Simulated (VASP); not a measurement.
# HgSb with PBEsol + D3(BJ): from relaxation to properties, part 2 of 4

Wanted: the relaxed cell of HgSb and its properties. The cell is invented: it takes the structure of COD entry 1537926, LaHg (space group 221 there), with some of its atoms replaced by other elements, volume scaled by an estimate. It may not be a known or stable phase. The atoms of the start are displaced at random from the sites of a Pm-3m cell.

VASP 6.6.1; PBEsol with D3(BJ); plane waves and PAW (Hg, Sb); invented cell.

Still holding for the runs below: This run has no spin polarisation. Its electron count is odd, so without a moment it is a metal by construction. The k-mesh is coarse for a metal.

So far. Step 2 (Full relaxation (PBEsol + D3(BJ))): It ends with a largest force of 0.001 eV/Å and a pressure of -0.02 GPa.

## 3. Second relaxation

The basis stayed that of the start cell while the cell moved. A rerun from the cell reached resets it; the error of the finite cutoff stays. The mesh changes with the cell too.

INCAR

```
SYSTEM = HgSb
PREC = Accurate
ENCUT = 400
EDIFF = 1E-06
NELM = 100
ISMEAR = -1
SIGMA = 0.05
LREAL = .FALSE.
ALGO = Normal
GGA = PS
IVDW = 12
NBANDS = 14
LORBIT = 11
LWAVE = .FALSE.
LCHARG = .FALSE.
IBRION = 2
NSW = 60
ISIF = 3
EDIFFG = -0.01
```

POSCAR

```
HgSb
1.0
    3.6152940100      0.0000000000      0.0000000000
    0.0000000000      3.6152940100      0.0000000000
    0.0000000000      0.0000000000      3.6152940100
Hg Sb
1 1
Direct
    0.5000000000      0.5000000000      0.5000000000
    0.0000000000      0.0000000000      0.0000000000
```

KPOINTS

```
Automatic mesh
0
Gamma
5 5 5
0 0 0
```

Potentials, in the order of the species: Hg and Sb (PBE family, release 64).

The cell reached was symmetrised within 0.01 Å before this step, which raises the operations from 1 to 48, which the run then keeps.

Run with:

```sh
mpirun -np 1 vasp_std
```

What it wrote:

```text
[banner, memory and clock lines left out]
running    1 mpi-ranks, on    1 nodes
 distrk:  each k-point on    1 cores,    1 groups
 distr:  one band on    1 cores,    1 groups

 POSCAR found type information on POSCAR HgSb
 POSCAR found :  2 types and       2 ions
 [... a notice as in an earlier step ...]

 LDA part: xc-table for (Slater+PW92), standard interpolation
 POSCAR, INCAR and KPOINTS ok, starting setup
 FFT: planning ... GRIDC
 FFT: planning ... GRID_SOFT
 FFT: planning ... GRID
 WAVECAR not read
 entering main loop
       N       E                     dE             d eps       ncg     rms          rms(c)
DAV:   1     0.860258579423E+02    0.86026E+02   -0.60347E+03   280   0.811E+02
DAV:   2    -0.264418305193E+01   -0.88670E+02   -0.84276E+02   322   0.233E+02
DAV:   3    -0.498850631108E+01   -0.23443E+01   -0.23382E+01   340   0.401E+01
DAV:   4    -0.499727745595E+01   -0.87711E-02   -0.87702E-02   292   0.258E+00
DAV:   5    -0.499735275359E+01   -0.75298E-04   -0.75297E-04   340   0.244E-01    0.508E+00
DAV:   6    -0.485218818275E+01    0.14516E+00   -0.38319E-01   304   0.840E+00    0.419E+00
DAV:   7    -0.484519679890E+01    0.69914E-02   -0.37349E-02   310   0.152E+00    0.215E+00
DAV:   8    -0.484264416984E+01    0.25526E-02   -0.36621E-03   286   0.757E-01    0.844E-02
DAV:   9    -0.484256686015E+01    0.77310E-04   -0.46056E-04   346   0.284E-01    0.148E-02
DAV:  10    -0.484257119356E+01   -0.43334E-05   -0.28563E-05   280   0.670E-02    0.102E-02
DAV:  11    -0.484257233780E+01   -0.11442E-05   -0.21576E-06   282   0.159E-02    0.107E-03
DAV:  12    -0.484257228550E+01    0.52294E-07   -0.83527E-08   146   0.234E-03
   1 F= -.58358614E+01 E0= -.58290966E+01  d E =-.583586E+01
 curvature:   0.00 expect dE= 0.000E+00 dE for cont linesearch  0.000E+00
 trial: gam= 0.00000 g(F)=  0.000E+00 g(S)=  0.311E-02 ort = 0.000E+00 (trialstep = 0.100E+01)
 search vector abs. value=  0.311E-02
 bond charge predicted
       N       E                     dE             d eps       ncg     rms          rms(c)
DAV:   1    -0.486257701020E+01   -0.20005E-01   -0.67820E-01   310   0.978E+00    0.131E+00
DAV:   2    -0.482981660976E+01    0.32760E-01   -0.89577E-02   292   0.441E+00    0.468E-01
DAV:   3    -0.482778570742E+01    0.20309E-02   -0.57893E-03   298   0.717E-01    0.405E-01
DAV:   4    -0.482728382259E+01    0.50188E-03   -0.10988E-03   292   0.272E-01    0.372E-02
DAV:   5    -0.482724670058E+01    0.37122E-04   -0.24143E-04   298   0.202E-01    0.383E-02
DAV:   6    -0.482724754778E+01   -0.84719E-06   -0.32770E-05   298   0.720E-02    0.875E-03
DAV:   7    -0.482724721647E+01    0.33131E-06   -0.11910E-06   146   0.155E-02
   2 F= -.58363527E+01 E0= -.58295930E+01  d E =-.491287E-03
 trial-energy change:   -0.000491  1 .order   -0.000473   -0.003111    0.002165
 step:   0.5947(harm=  0.5897)  dis= 0.00000  next Energy=    -5.836790 (dE=-0.929E-03)
 bond charge predicted
       N       E                     dE             d eps       ncg     rms          rms(c)
DAV:   1    -0.483989136224E+01   -0.12644E-01   -0.11174E-01   310   0.399E+00    0.563E-01
DAV:   2    -0.483459477058E+01    0.52966E-02   -0.14185E-02   292   0.175E+00    0.208E-01
DAV:   3    -0.483424055039E+01    0.35422E-03   -0.96341E-04   298   0.304E-01    0.181E-01
DAV:   4    -0.483414522743E+01    0.95323E-04   -0.16581E-04   292   0.107E-01    0.116E-02
DAV:   5    -0.483413913301E+01    0.60944E-05   -0.27737E-05   292   0.652E-02    0.909E-03
DAV:   6    -0.483413888098E+01    0.25204E-06   -0.33140E-06   286   0.183E-02
   3 F= -.58367918E+01 E0= -.58300306E+01  d E =-.930388E-03
 curvature:  -0.29 expect dE=-0.632E-05 dE for cont linesearch -0.632E-05
 trial: gam= 0.00000 g(F)=  0.342E-65 g(S)=  0.214E-04 ort =-0.258E-03 (trialstep = 0.919E+00)
 search vector abs. value=  0.214E-04
 reached required accuracy - stopping structural energy minimisation
```

Wall time 7 s (1 MPI rank of Intel Xeon Platinum 8488C (Sapphire Rapids), shared host); peak memory 0.14 GiB.

Parts of OUTCAR (step 3):

```text
  LATTYP: Found a simple cubic cell.
 ALAT       =     3.6152940100

 Subroutine GETGRP returns: Found 48 space group operations
 (whereof 48 operations were pure point group operations)

The static configuration has the point symmetry O_h .

 Found     10 irreducible k-points:

   k-points           NKPTS =     10   k-points in BZ     NKDIM =     10   number of bands    NBANDS=     14

   ENCUT  =  400.0 eV  29.40 Ry    5.42 a.u.   5.90  5.90  5.90*2*pi/ulx,y,z

   NELECT =      17.0000    total number of electrons

 Edisp (eV)   -1.00911

 E-fermi :   6.6622

 k-point     1 :       0.0000    0.0000    0.0000
  band No.  band energies     occupation
    ...
      6      -0.2805      2.00000
      7       5.7414      2.00000
      8       6.3102      1.99825
      9       6.3102      1.99825
     10       6.3102      1.99825
     11      12.2550      0.00000
     12      12.2550      0.00000
     13      18.0817      0.00000
     14      18.0817      0.00000

 k-point     2 :       0.2000    0.0000    0.0000
  band No.  band energies     occupation
    ...
      3      -0.8817      2.00000
      4      -0.4341      2.00000
      5      -0.4341      2.00000
      6      -0.2752      2.00000
      7       2.8483      2.00000
      8       6.9755      0.00380
      9       6.9755      0.00380
     10       8.0586      0.00000
     11      12.2879      0.00000
     12      14.2364      0.00000
    ...

 Edisp (eV)   -1.00265

  Total       0.01721     0.01721     0.01721     0.00000    -0.00000     0.00000
  in kB       0.58868     0.58868     0.58868     0.00000    -0.00000     0.00000
  external pressure =        0.59 kB  Pullay stress =        0.00 kB

  energy-cutoff  :      400.00
  volume of cell :       46.83
      direct lattice vectors                 reciprocal lattice vectors
     3.604541590 -0.000000000  0.000000000     0.277427788 -0.000000000  0.000000000
     0.000000000  3.604541590 -0.000000000     0.000000000  0.277427788 -0.000000000
    -0.000000000  0.000000000  3.604541590    -0.000000000  0.000000000  0.277427788

 POSITION                                       TOTAL-FORCE (eV/Angst)
 -----------------------------------------------------------------------------------
      1.80227      1.80227      1.80227        -0.000000      0.000000      0.000000
      0.00000      0.00000      0.00000         0.000000     -0.000000      0.000000
 -----------------------------------------------------------------------------------
    total drift:                                0.000000     -0.000000     -0.000000

  FREE ENERGIE OF THE ION-ELECTRON SYSTEM (eV)
  ---------------------------------------------------
  free  energy   TOTEN  =        -5.8367917544 eV

  energy  without entropy=       -5.8232694602  energy(sigma->0) =       -5.83003061

 total charge
# of ion       s       p       d       tot
------------------------------------------
    1        0.894   0.340   9.299  10.533
    2        1.264   1.027   0.040   2.331
--------------------------------------------------
tot          2.158   1.366   9.339  12.864

[... 2 parts as in an earlier step ...]

[... 7 further parts left out ...]
```

CONTCAR:

```
HgSb
   1.00000000000000
     3.6045415904278419   -0.0000000000000000    0.0000000000000000
     0.0000000000000000    3.6045415904278419   -0.0000000000000000
    -0.0000000000000000    0.0000000000000000    3.6045415904278419
  Hg              Sb
     1     1
Direct
     0.5000000000000000    0.5000000000000000    0.5000000000000000
     0.0000000000000000    0.0000000000000000    0.0000000000000000
```

The run keeps the 48 symmetry operations of its start, so it cannot find a distortion of lower symmetry.

Relaxation path:

| step | energy less that of the first step (eV) | largest force (eV/Å) | pressure (GPa) | volume (Å³) |
| --- | --- | --- | --- | --- |
| 1 | 0.0000 | 0.0000 | -0.70 | 47.25 |
| 2 | -0.0005 | 0.0000 | 0.50 | 46.55 |
| 3 | -0.0009 | 0.0000 | 0.06 | 46.83 |

| conventional cell, symmetrised | before | after | change |
| --- | --- | --- | --- |
| a (Å) | 3.615 | 3.605 | -0.3 % |
| b (Å) | 3.615 | 3.605 | -0.3 % |
| c (Å) | 3.615 | 3.605 | -0.3 % |
| volume (Å³/atom) | 23.63 | 23.42 | -0.9 % |

The relaxed structure:

```xyz
2
Lattice="3.6045 0.0000 0.0000 0.0000 3.6045 0.0000 0.0000 0.0000 3.6045" Properties=species:S:1:pos:R:3 pbc="T T T"
Hg    1.8023    1.8023    1.8023
Sb    0.0000    0.0000    0.0000
```

This step gave:

```
irreducible k-points            : 10
symmetry operations             : 48
free energy (TOTEN)             : -5.837 eV
energy at zero smearing         : -5.830 eV
Fermi energy                    : 6.662 eV
pressure                        : 0.05887 GPa
SCF cycles over all ionic steps : 25
```

It ends with forces that vanish by symmetry and a pressure of 0.06 GPa.

## 4. Single point with fields (PBEsol + D3(BJ))

The relaxed cell gets a fresh self-consistent run, on a basis set for its own volume, to fix the density and to check the remaining stress.

INCAR: that of step 3 with these lines changed.

```diff
@@ -14,6 +14,5 @@
 LWAVE = .FALSE.
-LCHARG = .FALSE.
-IBRION = 2
-NSW = 60
-ISIF = 3
-EDIFFG = -0.01
+LCHARG = .TRUE.
+ISIF = 2
+LELF = .TRUE.
+LVHAR = .TRUE.
```

POSCAR

```
HgSb
1.0
    3.6045415904      0.0000000000      0.0000000000
    0.0000000000      3.6045415904      0.0000000000
    0.0000000000      0.0000000000      3.6045415904
Hg Sb
1 1
Direct
    0.5000000000      0.5000000000      0.5000000000
    0.0000000000      0.0000000000      0.0000000000
```

KPOINTS is that of step 3.

Run with:

```sh
mpirun -np 1 vasp_std
```

What it wrote:

```text
[... set-up lines as in an earlier step ...]
 entering main loop
       N       E                     dE             d eps       ncg     rms          rms(c)
DAV:   1     0.856780208562E+02    0.85678E+02   -0.62355E+03   280   0.821E+02
DAV:   2    -0.256274625118E+01   -0.88241E+02   -0.82802E+02   328   0.230E+02
DAV:   3    -0.498349345245E+01   -0.24207E+01   -0.23942E+01   340   0.397E+01
DAV:   4    -0.499169994545E+01   -0.82065E-02   -0.82062E-02   298   0.257E+00
DAV:   5    -0.499177299255E+01   -0.73047E-04   -0.73047E-04   346   0.245E-01    0.521E+00
DAV:   6    -0.484379472073E+01    0.14798E+00   -0.38962E-01   304   0.850E+00    0.428E+00
DAV:   7    -0.483665878494E+01    0.71359E-02   -0.38090E-02   316   0.153E+00    0.218E+00
DAV:   8    -0.483406454267E+01    0.25942E-02   -0.36943E-03   286   0.765E-01    0.869E-02
DAV:   9    -0.483398643210E+01    0.78111E-04   -0.46661E-04   346   0.288E-01    0.149E-02
DAV:  10    -0.483399033511E+01   -0.39030E-05   -0.28863E-05   286   0.682E-02    0.102E-02
DAV:  11    -0.483399144084E+01   -0.11057E-05   -0.23767E-06   290   0.165E-02    0.126E-03
DAV:  12    -0.483399138296E+01    0.57873E-07   -0.79137E-08   146   0.232E-03
   1 F= -.58366443E+01 E0= -.58298829E+01  d E =-.135227E-01
```

Elapsed: 5 s, on 1 MPI rank; peak memory 0.14 GiB.

OUTCAR, selected parts (step 4):

```text
  LATTYP: Found a simple cubic cell.
 ALAT       =     3.6045415904

The static configuration has the point symmetry O_h .

 Found     10 irreducible k-points:

   ENCUT  =  400.0 eV  29.40 Ry    5.42 a.u.   5.88  5.88  5.88*2*pi/ulx,y,z

   NELECT =      17.0000    total number of electrons

 E-fermi :   6.6622

 k-point     1 :       0.0000    0.0000    0.0000
  band No.  band energies     occupation
    ...
      6      -0.2792      2.00000
      7       5.7414      2.00000
      8       6.3100      1.99826
      9       6.3100      1.99826
     10       6.3100      1.99826
     11      12.2550      0.00000
     12      12.2550      0.00000
     13      18.0816      0.00000
     14      18.0816      0.00000

 k-point     2 :       0.2000    0.0000    0.0000
  band No.  band energies     occupation
    ...
      3      -0.8805      2.00000
      4      -0.4328      2.00000
      5      -0.4328      2.00000
      6      -0.2739      2.00000
      7       2.8483      2.00000
      8       6.9753      0.00381
      9       6.9753      0.00381
     10       8.0586      0.00000
     11      12.2878      0.00000
     12      14.2364      0.00000
    ...

 Edisp (eV)   -1.00265

  Total      -0.00252    -0.00252    -0.00252     0.00000     0.00000     0.00000
  in kB      -0.08611    -0.08611    -0.08611     0.00000     0.00000     0.00000
  external pressure =       -0.09 kB  Pullay stress =        0.00 kB

  energy-cutoff  :      400.00
  volume of cell :       46.83
      direct lattice vectors                 reciprocal lattice vectors
     3.604541590  0.000000000  0.000000000     0.277427788  0.000000000  0.000000000
     0.000000000  3.604541590  0.000000000     0.000000000  0.277427788  0.000000000
     0.000000000  0.000000000  3.604541590     0.000000000  0.000000000  0.277427788

 POSITION                                       TOTAL-FORCE (eV/Angst)
 -----------------------------------------------------------------------------------
      1.80227      1.80227      1.80227         0.000000      0.000000      0.000000
      0.00000      0.00000      0.00000         0.000000      0.000000      0.000000
 -----------------------------------------------------------------------------------
    total drift:                                0.000000     -0.000000     -0.000000

  FREE ENERGIE OF THE ION-ELECTRON SYSTEM (eV)
  ---------------------------------------------------
  free  energy   TOTEN  =        -5.8366442564 eV

  energy  without entropy=       -5.8231216029  energy(sigma->0) =       -5.82988293

 total charge
# of ion       s       p       d       tot
------------------------------------------
    1        0.894   0.340   9.299  10.533
    2        1.264   1.027   0.040   2.331
--------------------------------------------------
tot          2.158   1.367   9.339  12.864

[... 4 parts as in an earlier step ...]

[... 6 further parts left out ...]
```

This step gave:

* SCF cycles: 12
* pressure: -0.008611 GPa

Valence electrons inside each PAW sphere by angular momentum. Sphere charges, by row:

| atom | s (e) | p (e) | d (e) | tot (e) |
| --- | --- | --- | --- | --- |
| Hg1 | 0.894 | 0.34 | 9.299 | 10.53 |
| Sb2 | 1.264 | 1.027 | 0.04 | 2.331 |

Electrostatic potential energy in the ac plane at fractional y = 0.000, with atoms of Sb within 0.2 Å of it. With pseudopotentials it is smooth inside the atoms' cores, unlike the true potential.

Ten even steps from '_' (-91 eV) to '@' (2 eV), each cell a mean:
```
____::++%%@@@@@@@@@@%%==..__
__..--##%%@@@@@@@@@@%%**--..
--==**%%@@@@@@@@@@@@@@%%**==
##%%%%@@@@@@@@@@@@@@@@@@%%%%
@@@@@@@@@@@@@@@@@@@@@@@@@@@@
@@@@@@@@@@@@@@@@@@@@@@@@@@@@
@@@@@@@@@@@@@@@@@@@@@@@@@@@@
@@@@@@@@@@@@@@@@@@@@@@@@@@@@
@@@@@@@@@@@@@@@@@@@@@@@@@@@@
%%%%@@@@@@@@@@@@@@@@@@@@%%%%
++**##@@@@@@@@@@@@@@@@%%##++
..::==##@@@@@@@@@@@@%%**--::
____::**%%@@@@@@@@@@%%==..__
____..++%%@@@@@@@@@@##--____
```
Columns run along a (3.6 Å; values clipped at the 3rd and 97th percentile), rows up along c (3.6 Å). Atoms in or near the plane, at fractional coordinates: Sb at (0.00, 0.00).

ELF in the ac plane at fractional y = 0.000, with atoms of Sb within 0.2 Å of it. It is the smooth field of the valence electrons, not physical close to the nuclei.

Values, 14 rows by 14 columns, each cell a mean:
```
0.73 0.77 0.82 0.82 0.74 0.52 0.27 0.21 0.33 0.59 0.76 0.83 0.81 0.76
0.80 0.82 0.83 0.80 0.69 0.46 0.24 0.19 0.29 0.53 0.72 0.82 0.83 0.81
0.83 0.83 0.81 0.73 0.58 0.36 0.20 0.17 0.24 0.42 0.62 0.77 0.82 0.83
0.78 0.76 0.70 0.57 0.40 0.24 0.16 0.14 0.17 0.28 0.44 0.62 0.72 0.76
0.61 0.58 0.50 0.37 0.26 0.17 0.13 0.12 0.14 0.19 0.28 0.42 0.53 0.59
0.35 0.33 0.28 0.22 0.17 0.13 0.11 0.11 0.11 0.14 0.17 0.24 0.29 0.33
0.21 0.20 0.19 0.16 0.14 0.11 0.10 0.09 0.11 0.12 0.14 0.17 0.19 0.21
0.29 0.27 0.23 0.19 0.15 0.12 0.11 0.10 0.11 0.13 0.16 0.20 0.24 0.27
0.54 0.51 0.44 0.32 0.22 0.16 0.12 0.11 0.13 0.17 0.24 0.36 0.46 0.52
0.75 0.73 0.67 0.53 0.37 0.22 0.15 0.14 0.17 0.26 0.40 0.58 0.69 0.74
0.82 0.82 0.79 0.69 0.53 0.32 0.19 0.16 0.22 0.37 0.57 0.73 0.80 0.82
0.81 0.82 0.83 0.79 0.67 0.44 0.23 0.19 0.28 0.50 0.70 0.81 0.83 0.82
0.75 0.78 0.82 0.82 0.73 0.51 0.27 0.20 0.33 0.58 0.76 0.83 0.82 0.77
0.70 0.75 0.81 0.82 0.75 0.54 0.29 0.21 0.35 0.61 0.78 0.83 0.80 0.73
```
Columns run along a (3.6 Å), rows up along c (3.6 Å). Atoms in or near the plane, at fractional coordinates: Sb at (0.00, 0.00).

Valence density in the ac plane at fractional y = 0.000, with atoms of Sb within 0.2 Å of it. It is the smooth field of the valence electrons, not physical close to the nuclei.

Ten even steps from '_' (-0.30 e/Å³) to '@' (0.36 e/Å³), each cell a mean:
```
::==%%@@@@##******##@@@@##--
**##@@@@%%##******##%%@@@@##
@@@@@@@@##********##%%@@@@@@
@@@@%%####**********##%%%%@@
######********++******######
****************************
**********++******++********
****************************
######********++********####
@@%%%%##************####%%@@
@@@@@@%%##**********##@@@@@@
##%%@@@@%%##******##%%@@@@%%
::++%%@@%%##******##@@@@##==
__::##@@@@##******##@@@@**::
```
Columns run along a (3.6 Å), rows up along c (3.6 Å). Atoms in or near the plane, at fractional coordinates: Sb at (0.00, 0.00).

In this run the pressure is -0.01 GPa, small enough to go on.

(Continued in part 3 of 4.)

[Lines on the potential files, build, host, timing and source positions are cut from VASP's logs without a mark.]

[Logs are printed without paths, hosts, clocks, repeated set-up lines and the standing remarks that a program may print on its own settings, such as how far it seeks lower states.]

[Hosts, paths, dates, database ids (printed as entryN), source tags and the programs' standing remarks are cut or masked in the printed files.]

[A measured line is paired with the nearest computed mode of its activity, which favours agreement.]

[In band tables of VASP the shares of atoms and orbitals are scaled to a sum of 1 inside the atoms' spheres.]
